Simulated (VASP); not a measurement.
A convergence study with VASP on Hf (space group no. 194 when undisturbed): a few settings are varied, all else stays as given below, so the limit is that of these other settings. One atom is moved off its site, so that forces are finite.

```yaml
crystal:
  lattice:
    - [1.60298, -2.77643, 0.00000]
    - [1.60298, 2.77643, 0.00000]
    - [0.00000, 0.00000, 5.07525]
  atoms:
    - { symbol: Hf, position: [0.33333, 0.66667, 0.25985] }
    - { symbol: Hf, position: [0.66667, 0.33333, 0.75000] }
```

Method: PBE GGA, VASP's PBE PAW potentials (set 64) (plane waves; VASP). The last row used: 300 eV cut-off, 12×12×7 Γ-centred mesh, Fermi-Dirac smearing of 0.10 eV, potentials Hf_pv.

```csv
setting,E (eV/atom),pressure (GPa),largest force (eV/Å),irreducible k-points
EDIFF = 1E-01,?,?,?,112
EDIFF = 1E-02,-9.9185,?,?,112
EDIFF = 1E-03,-9.9185,-1.03,0.168,112
EDIFF = 1E-04,-9.9185,-0.84,0.168,112
EDIFF = 1E-05,-9.9185,-0.82,0.168,112
EDIFF = 1E-06,-9.9185,-0.86,0.168,112
EDIFF = 1E-07,-9.9185,-0.86,0.168,112
EDIFF = 1E-08,-9.9185,-0.86,0.168,112
EDIFF = 1E-10,-9.9185,-0.86,0.168,112
EDIFF = 1E-12,-9.9185,-0.86,0.168,112
```

### Question
Some entries are withheld; supply them.

### Answer

- EDIFF = 1E-01, E (eV/atom): -9.9184
- EDIFF = 1E-01, pressure (GPa): 1.32
- EDIFF = 1E-01, largest force (eV/Å): 0.165
- EDIFF = 1E-02, pressure (GPa): 0.89
- EDIFF = 1E-02, largest force (eV/Å): 0.166

Left out are rungs that failed or repeat a setting and relaxations that didn't move; long series are thinned to 24 rows.

The structure is a typed Hf crystal (space group no. 194). The cell was not relaxed at this level, it is distorted from the ideal structure.
